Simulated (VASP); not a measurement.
# TaAlO3 (P-1) in VASP: phonons with PBE

Aim: the phonons of TaAlO3 with PBE.

All numbers are computed with VASP 6.6.1; they aren't measurements. Logs are shortened: lines on timing, memory, paths and dates and some standing lists are left out, and cuts for length are marked.

### 1 The crystal as given

The typed cell holds 10 atoms: a = 4.798 Å, b = 4.963 Å, c = 5.557 Å, α = 67.38°, β = 67.12°, γ = 61.40°.

The cell was built by a generator and needn't be a form met in nature.

### 2 Phonons, PBE

Contents of POSCAR:

```
TaAlO3
1.0
    4.7977410000      0.0000000000      0.0000000000
    2.3758830000      4.3569920000      0.0000000000
    2.1606460000      1.2564160000      4.9629210000
Ta Al O
2 2 6
Direct
    0.3245910000      0.8745060000      0.4681390000
    0.6754090000      0.1254940000      0.5318610000
    0.1494670000      0.6574840000      0.0423860000
    0.8505330000      0.3425160000      0.9576140000
    0.7698350000      0.9580480000      0.2008680000
    0.0602820000      0.2916370000      0.2214980000
    0.4415750000      0.5575780000      0.2368440000
    0.2301650000      0.0419520000      0.7991320000
    0.9397180000      0.7083630000      0.7785020000
    0.5584250000      0.4424220000      0.7631560000
```

Contents of INCAR.step1:

```
SYSTEM = TaAlO3
PREC = Accurate
ENCUT = 520
EDIFF = 1E-8
ISMEAR = 0
SIGMA = 0.1
LREAL = .False.
LASPH = .True.
NELM = 100
ALGO = Normal
ISIF = 3
LWAVE = .False.
LCHARG = .False.
GGA = PE
KPAR = 8
IBRION = 2
NSW = 40
EDIFFG = -0.002
```

Contents of INCAR.step2:

```
SYSTEM = TaAlO3
PREC = Accurate
ENCUT = 520
EDIFF = 1E-8
ISMEAR = 0
SIGMA = 0.1
LREAL = .False.
LASPH = .True.
NELM = 100
ALGO = Normal
ISIF = 2
LWAVE = .False.
LCHARG = .False.
GGA = PE
KPAR = 8
IBRION = 6
NFREE = 2
POTIM = 0.015
NSW = 1
```

Contents of KPOINTS:

```
regular mesh
0
Gamma
  6 6 4
  0 0 0
```

Potentials or basis: VASP PAW PBE potentials, release 64 (Ta_pv, Al, O).

On the command line:

```
$ cat potpaw_PBE.64/Ta_pv/POTCAR potpaw_PBE.64/Al/POTCAR potpaw_PBE.64/O/POTCAR > POTCAR
$ cp INCAR.step1 INCAR
$ mpirun -np 8 vasp_std > vasp.out
$ cp CONTCAR POSCAR
$ cp INCAR.step2 INCAR
$ mpirun -np 8 vasp_std > vasp.out
```

OUTCAR:

```text
SYSTEM = TaAlO3
   PREC = Accurate
   ENCUT = 520
   EDIFF = 1E-8
   ISMEAR = 0
   LREAL = .False.
   LASPH = .True.
   NELM = 100
   ISIF = 2
   GGA = PE
   IBRION = 6
   NFREE = 2
   POTIM = 0.015
   NSW = 1

 ion  position               nearest neighbor table
   1  0.324  0.874  0.468-   6 2.10   8 2.11   7 2.14   5 2.20   9 2.22  10 2.23   2 2.67   2 2.71
                             3 2.86   2 3.20   3 3.44
   2  0.676  0.126  0.532-   9 2.10   5 2.11  10 2.14   8 2.20   6 2.22   7 2.23   1 2.67   1 2.71
                             4 2.86   1 3.20   4 3.44
   3  0.150  0.657  0.042-   7 1.86   5 1.86   6 1.87   9 1.96   8 1.98  10 2.07   4 2.82   1 2.86
                             4 2.88   4 2.91   1 3.44
   4  0.850  0.343  0.958-  10 1.86   8 1.86   9 1.87   6 1.96   5 1.98   7 2.07   3 2.82   2 2.86
                             3 2.88   3 2.91   2 3.44
   5  0.770  0.958  0.201-   3 1.86   4 1.98   2 2.11   1 2.20
   6  0.060  0.291  0.221-   3 1.87   4 1.96   1 2.10   2 2.22
   7  0.441  0.558  0.237-   3 1.86   4 2.07   1 2.14   2 2.23
   8  0.230  0.042  0.799-   4 1.86   3 1.98   1 2.11   2 2.20
   9  0.940  0.709  0.779-   4 1.87   3 1.96   2 2.10   1 2.22
  10  0.559  0.442  0.763-   4 1.86   3 2.07   2 2.14   1 2.23

  Warning from LATTYP: Got some problem with cell dimensions!
  Tried to take original basis but could not verify dimensions!
  LATTYP: Found a triclinic cell.
 ALAT       =     4.9612946569
 B/A-ratio  =     1.0040573859
 C/A-ratio  =     1.1207725781
 COS(alpha) =     0.0079325154
 COS(beta)  =     0.3851221200
 COS(gamma) =     0.5340656073

  Lattice vectors:

 A1 = (   2.3776033258,   4.3544740896,   0.0015812921)
 A2 = (  -2.4214479804,   4.3532950882,  -0.0014283697)
 A3 = (   2.1646548966,   1.2561554658,   4.9654117508)

Analysis of symmetry for initial positions (statically):
=====================================================================
 Subroutine PRICEL returns:
 Original cell was already a primitive cell.

 Routine SETGRP: Setting up the symmetry group for a
 triclinic supercell.

 Subroutine GETGRP returns: Found  2 space group operations
 (whereof  2 operations were pure point group operations)
 out of a pool of  2 trial point group operations.

The static configuration has the point symmetry S_2 .

Analysis of symmetry for dynamics (positions and initial velocities):
=====================================================================
 Subroutine PRICEL returns:
 Original cell was already a primitive cell.

 Routine SETGRP: Setting up the symmetry group for a
 triclinic supercell.

 Subroutine GETGRP returns: Found  2 space group operations
 (whereof  2 operations were pure point group operations)
 out of a pool of  2 trial point group operations.

The dynamic configuration has the point symmetry S_2 .

 Subroutine INISYM returns: Found  2 space group operations
 (whereof  2 operations are pure point group operations),
 and found     1 'primitive' translations

----------------------------------------------------------------------------------------

                                     Primitive cell

  volume of cell :     103.7211

  direct lattice vectors                    reciprocal lattice vectors
     4.799051306  0.001179001  0.003009662     0.208441407 -0.113789358 -0.062082785
     2.377603326  4.354474090  0.001581292    -0.000019992  0.229680871 -0.058096210
     2.164654897  1.256155466  4.965411751    -0.000126335 -0.000004174  0.201449299

  length of vectors
     4.799052395  4.961294657  5.560483003     0.245458979  0.236914483  0.201449338

  position of ions in fractional coordinates (direct lattice)
     0.324306184  0.874266917  0.468305971
     0.675693816  0.125733083  0.531694029
[... 110 lines left out ...]
   IALGO  =     38    algorithm
   IMIX   =      4    mixing-type and parameters
     AMIX     =   0.40;   BMIX     =  1.00
     AMIX_MAG =   1.60;   BMIX_MAG =  1.00
  volume/ion in A,a.u.               =      10.37        69.99
  Fermi-wavevector in a.u.,A,eV,Ry     =   1.393732  2.633771 26.429148  1.942488
  Thomas-Fermi vector in A             =   2.517349
   LORBIT       =      0    0 simple, 1 ext, 2 COOP (PROOUT), +10 PAW based schemes
   GGA     = PE    functional components
   LHFCALC =     F    Hartree Fock is set to
   AEXX    =    0.0000 exact exchange contribution
   IVDW    =     0    specifies the selected vdW correction
   LEPSILON=     F    determine dielectric tensor
   LRPA    =     F    only Hartree local field effects (RPA)
 finite differences with symmetry
 non-spin polarized calculation
 Gauss-broadening in eV      SIGMA  =   0.10
  energy-cutoff  :      520.00
  volume of cell :      103.72
 maximum number of plane-waves:      2812
   NGX = 17   NGY = 19   NGZ = 21

--------------------------------------- Ionic step        1  -------------------------------------------

 number of electron      64.0000015 magnetization

 Free energy of the ion-electron system (eV)
  ---------------------------------------------------
  ext. energy  EPLUGINS =         0.00000000
  ---------------------------------------------------
  free energy    TOTEN  =       -85.75200311 eV

  energy without entropy =      -85.74291356  energy(sigma->0) =      -85.74745834

------------------------ aborting loop because EDIFF is reached ----------------------------------------

  FORCE on cell =-STRESS in cart. coord.  units (eV):
  Direction    XX          YY          ZZ          XY          YZ          ZX
  --------------------------------------------------------------------------------------
  -------------------------------------------------------------------------------------
  Total        0.0032036      0.0006974     -0.0044110     -0.0005749      0.0025659      0.0006181
  in kB        0.0494853      0.0107734     -0.0681370     -0.0088801      0.0396351      0.0095483
  external PRESSURE =      -0.0026261 kB  Pullay stress =       0.0000000 kB
[... 113 lines left out ...]
  FREE ENERGIE OF THE ION-ELECTRON SYSTEM (eV)
  ---------------------------------------------------
  free  energy   TOTEN  =       -85.7502410604 eV

  energy  without entropy=      -85.7412526077  energy(sigma->0) =      -85.74574683

[... ionic steps 4 to 28 ...]

--------------------------------------- Ionic step       29  -------------------------------------------

 number of electron      64.0000014 magnetization

------------------------ aborting loop because EDIFF is reached ----------------------------------------
[... 83 lines left out ...]
--------------------------------------- Ionic step       31  -------------------------------------------

 number of electron      64.0000012 magnetization

 Free energy of the ion-electron system (eV)
  ---------------------------------------------------
  ext. energy  EPLUGINS =         0.00000000
  ---------------------------------------------------
  free energy    TOTEN  =       -85.75075782 eV

  energy without entropy =      -85.74166143  energy(sigma->0) =      -85.74620963

 E-fermi :   7.7117     XC(G=0): -11.6928

 val. band max:        7.7093169551   @ k =   0.0000   0.5000   0.5000
 cond. band min:       7.7308916083   @ k =  -0.1667   0.5000   0.2500
 fundamental gap:      0.0215746532
 Fermi energy:         7.7116664683

 k-point     1 :       0.0000    0.0000    0.0000
  band No.  band energies     occupation
      1     -28.2368      2.00000
      2     -28.2215      2.00000
      3     -28.1782      2.00000
      4     -27.9320      2.00000
      5     -27.9113      2.00000
      6     -27.1272      2.00000
[... 973 lines left out ...]
     37      11.3900      0.00000
     38      11.8559      0.00000

 [... further k-points ...]

------------------------ aborting loop because EDIFF is reached ----------------------------------------

  FORCE on cell =-STRESS in cart. coord.  units (eV):
  Direction    XX          YY          ZZ          XY          YZ          ZX
  --------------------------------------------------------------------------------------
  -------------------------------------------------------------------------------------
  Total        0.0532146     -0.1130575     -0.0224256      0.0124211     -0.0225356      0.0193901
  in kB        0.8220049     -1.7463968     -0.3464076      0.1918685     -0.3481074      0.2995191
  external PRESSURE =      -0.4235998 kB  Pullay stress =       0.0000000 kB
[... 25 lines left out ...]
  FREE ENERGIE OF THE ION-ELECTRON SYSTEM (eV)
  ---------------------------------------------------
  free  energy   TOTEN  =       -85.7507578211 eV

  energy  without entropy=      -85.7416614309  energy(sigma->0) =      -85.74620963

 INTERNAL STRAIN TENSORS FROM DISPLACED ATOMS
 ============================================

 INTERNAL STRAIN TENSOR FOR ION    1 for displacements in x,y,z  (eV/Angst):
          X           Y           Z          XY          YZ          ZX
  --------------------------------------------------------------------------------
  x    -3.44755    -1.40764     1.07799     4.23665     7.61450    -6.76228
  y     9.87952     1.96819     0.12497    -3.99491    -4.46917    -0.66063
  z    -2.78349    -1.49338    12.90331     4.37893     7.71648     1.14530
[... 8 lines left out ...]
 INTERNAL STRAIN TENSOR FOR ION   10 for displacements in x,y,z  (eV/Angst):
          X           Y           Z          XY          YZ          ZX
  --------------------------------------------------------------------------------
  x     4.34958    -3.89918    -2.46138     3.14258     0.20507     3.37176
  y     0.63176     2.54559    -3.06570    -2.36198    -5.85336    -0.88460
  z     3.05566    -7.88613    -1.46375     0.90559    -1.70258     1.16603

 Eigenvectors and eigenvalues of the dynamical matrix
   1 f  =   21.745542 THz   136.631273 2PiTHz  725.353219 cm-1    89.932297 meV
   2 f  =   19.630781 THz   123.343838 2PiTHz  654.812385 cm-1    81.186352 meV
   3 f  =   18.786588 THz   118.039613 2PiTHz  626.653117 cm-1    77.695049 meV
   4 f  =   18.600192 THz   116.868454 2PiTHz  620.435628 cm-1    76.924179 meV
   5 f  =   17.876322 THz   112.320243 2PiTHz  596.289915 cm-1    73.930494 meV
   6 f  =   17.531790 THz   110.155482 2PiTHz  584.797551 cm-1    72.505623 meV
[... 19 lines left out ...]
  26 f  =    5.273431 THz    33.133946 2PiTHz  175.902736 cm-1    21.809150 meV
  27 f  =    4.476521 THz    28.126810 2PiTHz  149.320661 cm-1    18.513394 meV
  28 f/i=    0.001077 THz     0.006769 2PiTHz    0.035935 cm-1     0.004455 meV
  29 f/i=    0.002446 THz     0.015367 2PiTHz    0.081583 cm-1     0.010115 meV
  30 f/i=    0.005311 THz     0.033372 2PiTHz    0.177164 cm-1     0.021966 meV

 ELASTIC MODULI CONTR FROM IONIC RELAXATION (kBar)
 Direction    XX          YY          ZZ          XY          YZ          ZX
 --------------------------------------------------------------------------------
 XX        -460.1626     83.4867     90.6386     31.5118     95.8268    -81.9201
 YY          83.4867   -516.0564    -31.5159      2.8883   -139.9310     -6.5994
 ZZ          90.6386    -31.5159   -506.9833   -156.3955   -326.1837   -115.9991
 XY          31.5118      2.8883   -156.3955   -325.2860   -133.9749    -12.8951
 YZ          95.8268   -139.9310   -326.1837   -133.9749   -544.7653    -16.9438
 ZX         -81.9201     -6.5994   -115.9991    -12.8951    -16.9438   -259.8822
 --------------------------------------------------------------------------------
```

Wall time 18 min (8 MPI ranks of Intel Xeon 6975P-C (Granite Rapids), shared host); peak memory 0.56 GiB.

Results:

```yaml
Highest_phonon_frequency_at_Γ_LO-TO_splitting_left_out: 725 cm⁻¹
```

Step by step:
```
step  energy change (eV)  largest force (eV/Å)  pressure (GPa)  volume (Å³)
   1              0.0000                0.0254           -0.03       103.74
   2             -0.0001                0.0096            0.03       103.71
   3             -0.0001                0.0085            0.05       103.70
   4             -0.0001                0.0065           -0.05       103.74
   5             -0.0001                0.0058           -0.04       103.74
   6             -0.0002                0.0047            0.02       103.71
   7             -0.0002                0.0045            0.01       103.71
   8             -0.0002                0.0020            0.00       103.72
```

Phonon frequencies in cm⁻¹ (negative: imaginary):
```tsv
q point	frequencies
(0.000, 0.000, 0.000)	0 0 0 149 176 206 226 246 282 293 316 345 359 375 392 423 439 447 449 468 485 486 493 531 585 596 620 627 655 725
```
